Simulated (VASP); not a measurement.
A periodic (001) film of AlP (zinc blende) as a bulk cell without vacuum, strained along one in-plane face diagonal of the cubic cell. The other in-plane diagonal is held at its unstrained length, and the normal axis and ions are relaxed with LDA. Gaps from mBJ in VASP (PAW), over mesh and path in the film cell's folded zone.

```
strain (%)  gap (eV)
----------  --------
-1             2.296
+1             2.293
```

Take the line through the two rows and predict the gap at +2 %.

The line is almost flat, which gives 2.29 eV. The run gave 2.21 eV, -0.08 eV from the line, so the dependence isn't linear over this range; another valley or band may have taken over.

Runs of the series that failed, ran out of time, didn't relax or are held back are left out.

The compound is AlP in the zinc blende structure.
